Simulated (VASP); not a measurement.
# MgNH₃: screened Coulomb integrals of an active space by constrained RPA

MgNH₃, molecule in box, 5 atoms in the cell.

| Functional | Screened Coulomb integral, mean over all pairs of target states (eV) | Bare Coulomb integral, mean over all pairs (eV) | Screened exchange between different states, mean (eV) | Bare exchange between different states, mean (eV) | Time (s) |
|---|---|---|---|---|---|
| LDA | 6.39 | 8.62 | 0.14 | 0.18 | 229 |
| PBE | 6.38 | 8.57 | 0.13 | 0.17 | 221 |
| r2SCAN | 6.61 | 8.67 | 0.14 | 0.17 | 709 |
| PBE0 | 6.70 | 8.46 | 0.12 | 0.14 | 204 |
| HSE06 | 6.58 | 8.49 | 0.12 | 0.14 | 254 |

Limits: state 2 reaches far out, so the box's size bears on the integrals with it; the molecule sits in a small periodic box, and no larger one was tried.

## Input of the first row

INCAR.step1:
```
SYSTEM = MgH3N
ENCUT = 420
PREC = Accurate
ISMEAR = -1
SIGMA = 0.02
LASPH = .True.
EDIFF = 1E-7
GGA = CA
ALGO = Normal
NELM = 150
LWAVE = .True.
LCHARG = .False.
```

INCAR.step2, as INCAR.step1 but for:
```
- ALGO = Normal
- NELM = 150
+ ALGO = Exact
+ NELM = 1
+ NBANDS = 125
+ LOPTICS = .True.
```

INCAR.step3:
```
SYSTEM = MgH3N
ENCUT = 420
PREC = Accurate
ISMEAR = -1
SIGMA = 0.02
LASPH = .True.
GGA = CA
ALGO = CRPA
NBANDS = 128
ENCUTGW = 90
PRECFOCK = Fast
LOCALIZED_BASIS = BLOCH
LWAVE = .False.
LCHARG = .False.
NCRPA_BANDS = 5 6
NTARGET_STATES = 5 6
```

KPOINTS:
```
k-points
0
Gamma
  1 1 1
```

POSCAR:
```
MgH3N
1.0
    6.5100000000      0.0000000000      0.0000000000
    0.0000000000      9.0600000000      0.0000000000
    0.0000000000      0.0000000000      6.2300000000
N Mg H
1 1 3
Direct
    0.4893394800      0.3437030900      0.4883306600
    0.5560829500      0.5440673300      0.4425842700
    0.3838709700      0.2840452600      0.4072391700
    0.5523348700      0.2757450300      0.5985393200
    0.6161290300      0.7242549700      0.4014606800
```

Commands (each step's output is kept before the next begins):
```
cat potpaw_LDA.64/N_GW/POTCAR potpaw_LDA.64/Mg_GW/POTCAR potpaw_LDA.64/H_GW/POTCAR > POTCAR
cp INCAR.step1 INCAR
mpirun -np 4 vasp_std > vasp.out
cp INCAR.step2 INCAR
mpirun -np 4 vasp_std > vasp.out
cp INCAR.step3 INCAR
mpirun -np 4 vasp_std > vasp.out
```

Changes of the last row against the first:
```
(all steps)
- GGA = CA
+ GGA = PE
+ LHFCALC = True
+ HFSCREEN = 0.2
- cat potpaw_LDA.64/N_GW/POTCAR potpaw_LDA.64/Mg_GW/POTCAR potpaw_LDA.64/H_GW/POTCAR > POTCAR
+ cat potpaw_PBE.64/N_GW/POTCAR potpaw_PBE.64/Mg_GW/POTCAR potpaw_PBE.64/H_GW/POTCAR > POTCAR
```

VASP 6.6.1 took 229 s on 4 cores (Intel Xeon Platinum 8488C (Sapphire Rapids)), a shared host.
